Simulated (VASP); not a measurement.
A convergence study with VASP on Sn (diamond): a few settings are varied, all else stays as given below, so the limit is that of these other settings. The cell's lengths are 1 % over those of the tabulated start and one atom is moved, so it is off equilibrium.

```xyz
2
Lattice="0.0000 3.2769 3.2769 3.2769 0.0000 3.2769 3.2769 3.2769 0.0000" Properties=species:S:1:pos:R:3 pbc="T T T"
Sn     0.0000     0.0000     0.0000
Sn     1.6991     1.6385     1.6385
```

The numbers are results of PBE GGA, VASP's PBE PAW potentials (set 64) (plane waves; VASP 6.6.1), not measurements. The last row used: 550 eV cut-off, 6×6×6 Γ-centred mesh, Gaussian smearing of 0.050 eV, potentials Sn_d.

```json
[
 {"setting": "ALGO = Normal, EDIFF = 1E-2", "E (eV/atom)": "-3.8133", "pressure (GPa)": "0.18", "largest force (eV/Å)": "0.467", "electronic steps": "8"},
 {"setting": "ALGO = Normal, EDIFF = 1E-3", "E (eV/atom)": "-3.8137", "pressure (GPa)": "1.88", "largest force (eV/Å)": "0.459", "electronic steps": "9"},
 {"setting": "ALGO = Normal, EDIFF = 1E-4", "E (eV/atom)": "-3.8137", "pressure (GPa)": "2.01", "largest force (eV/Å)": "0.456", "electronic steps": "10"},
 {"setting": "ALGO = Normal, EDIFF = 1E-5", "E (eV/atom)": "-3.8137", "pressure (GPa)": "1.87", "largest force (eV/Å)": "0.456", "electronic steps": "11"},
 {"setting": "ALGO = Normal, EDIFF = 1E-6", "E (eV/atom)": "-3.8137", "pressure (GPa)": "1.90", "largest force (eV/Å)": "0.456", "electronic steps": "12"},
 {"setting": "ALGO = Normal, EDIFF = 1E-7", "E (eV/atom)": "-3.8137", "pressure (GPa)": "1.89", "largest force (eV/Å)": "0.456", "electronic steps": "12"},
 {"setting": "ALGO = Normal, EDIFF = 1E-8", "E (eV/atom)": "-3.8137", "pressure (GPa)": "1.89", "largest force (eV/Å)": "0.456", "electronic steps": "15"},
 {"setting": "ALGO = Normal, EDIFF = 1E-9", "E (eV/atom)": "-3.8137", "pressure (GPa)": "1.89", "largest force (eV/Å)": "0.456", "electronic steps": "16"},
 {"setting": "ALGO = Fast, EDIFF = 1E-2", "E (eV/atom)": "-3.8133", "pressure (GPa)": "-0.43", "largest force (eV/Å)": "0.469", "electronic steps": "8"},
 {"setting": "ALGO = Fast, EDIFF = 1E-3", "E (eV/atom)": "-3.8136", "pressure (GPa)": "2.65", "largest force (eV/Å)": "0.463", "electronic steps": "9"},
 {"setting": "ALGO = Fast, EDIFF = 1E-4", "E (eV/atom)": "-3.8137", "pressure (GPa)": "1.93", "largest force (eV/Å)": "0.458", "electronic steps": "10"},
 {"setting": "ALGO = Fast, EDIFF = 1E-5", "E (eV/atom)": "-3.8137", "pressure (GPa)": "1.93", "largest force (eV/Å)": "0.456", "electronic steps": "12"},
 {"setting": "ALGO = Fast, EDIFF = 1E-6", "E (eV/atom)": "-3.8137", "pressure (GPa)": "1.89", "largest force (eV/Å)": "0.456", "electronic steps": "13"},
 {"setting": "ALGO = Fast, EDIFF = 1E-7", "E (eV/atom)": "-3.8137", "pressure (GPa)": "1.89", "largest force (eV/Å)": "0.456", "electronic steps": "14"},
 {"setting": "ALGO = Fast, EDIFF = 1E-8", "E (eV/atom)": "-3.8137", "pressure (GPa)": "1.89", "largest force (eV/Å)": "0.456", "electronic steps": "18"},
 {"setting": "ALGO = Fast, EDIFF = 1E-9", "E (eV/atom)": "-3.8137", "pressure (GPa)": "1.89", "largest force (eV/Å)": "0.456", "electronic steps": "21"},
 {"setting": "ALGO = All, EDIFF = 1E-2", "E (eV/atom)": "-3.8128", "pressure (GPa)": "1.09", "largest force (eV/Å)": "0.454", "electronic steps": "8"},
 {"setting": "ALGO = All, EDIFF = 1E-3", "E (eV/atom)": "-3.8136", "pressure (GPa)": "1.76", "largest force (eV/Å)": "0.456", "electronic steps": "10"},
 {"setting": "ALGO = All, EDIFF = 1E-4", "E (eV/atom)": "-3.8137", "pressure (GPa)": "1.99", "largest force (eV/Å)": "0.456", "electronic steps": "12"},
 {"setting": "ALGO = All, EDIFF = 1E-5", "E (eV/atom)": "-3.8137", "pressure (GPa)": "1.87", "largest force (eV/Å)": "0.456", "electronic steps": "14"},
 {"setting": "ALGO = All, EDIFF = 1E-6", "E (eV/atom)": "-3.8137", "pressure (GPa)": "1.92", "largest force (eV/Å)": "0.456", "electronic steps": "16"},
 {"setting": "ALGO = All, EDIFF = 1E-7", "E (eV/atom)": "-3.8137", "pressure (GPa)": "1.89", "largest force (eV/Å)": "0.456", "electronic steps": "19"},
 {"setting": "ALGO = All, EDIFF = 1E-8", "E (eV/atom)": "-3.8137", "pressure (GPa)": "1.89", "largest force (eV/Å)": "0.456", "electronic steps": "20"},
 {"setting": "ALGO = All, EDIFF = 1E-9", "E (eV/atom)": "-3.8137", "pressure (GPa)": "1.89", "largest force (eV/Å)": "0.456", "electronic steps": "23"}
]
```

Left out are rungs that failed or repeat a setting and relaxations that didn't move; long series are thinned to 24 rows.

The compound is Sn in the diamond structure, grey tin, stable below 13 °C. The cell was not relaxed at this level, it is distorted from the ideal structure.
